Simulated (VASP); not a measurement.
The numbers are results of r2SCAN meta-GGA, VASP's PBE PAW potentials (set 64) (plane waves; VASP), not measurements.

Input for VASP

**INCAR**
```
# general
SYSTEM   =  AlSb
PREC     =  Accurate
ENCUT    =  520   # plane-wave cut-off (eV)
LREAL    =  .False.   # projection in real space or not
LASPH    =  .True.

# electronic loop
EDIFF    =  1E-7
NELM     =  100   # most electronic steps
ALGO     =  Normal
LMAXMIX  =  4   # l cut-off of mixed one-centre charges
LMIXTAU  =  .True.

# smearing
ISMEAR   =  -5

# functional
METAGGA  =  R2SCAN

# ions
ISIF     =  2   # forces and stress, cell fixed

# output
LWAVE    =  .False.
LCHARG   =  .False.
LORBIT   =  11
NEDOS    =  601
```

POSCAR:
```
AlSb
1.0
  0.0000000000   3.0915937141   3.0915937141
  3.0915937141   0.0000000000   3.0915937141
  3.0915937141   3.0915937141   0.0000000000
Al Sb
1 1
Cartesian
  0.0000000000   0.0000000000   0.0000000000
  1.5457968571   1.5457968571   1.5457968571
```

KPOINTS:
```
kpoints
0
G
8 8 8
```

### KPOINTS_OPT
```
k-points along high-symmetry lines
10
Line-mode
Reciprocal
  0.000000   0.000000   0.000000 ! GAMMA
 -0.500000  -0.500000   0.000000 ! X

 -0.500000  -0.500000   0.000000 ! X
 -0.375000  -0.375000   0.250000 ! U

 -0.375000  -0.000000   0.375000 ! K
  0.000000   0.000000   0.000000 ! GAMMA

  0.000000   0.000000   0.000000 ! GAMMA
 -0.000000  -0.000000   0.500000 ! L

 -0.000000  -0.000000   0.500000 ! L
 -0.500000  -0.250000   0.250000 ! W

 -0.500000  -0.250000   0.250000 ! W
 -0.500000  -0.500000   0.000000 ! X
```

POTCAR, in this order: Al Sb (PBE.64 set). Program: vasp_std.

Question: What will the output report for the number of irreducible k-points (NKPTS), largest plane-wave count, number of space-group operations, FFT grid (NGX, NGY, NGZ)?

Answer: 
- number of irreducible k-points (NKPTS): 29
- largest plane-wave count: 1639
- number of space-group operations: 24
- FFT grid (NGX, NGY, NGZ): 36 × 36 × 36

The compound is AlSb in the zinc blende structure. It was relaxed first.
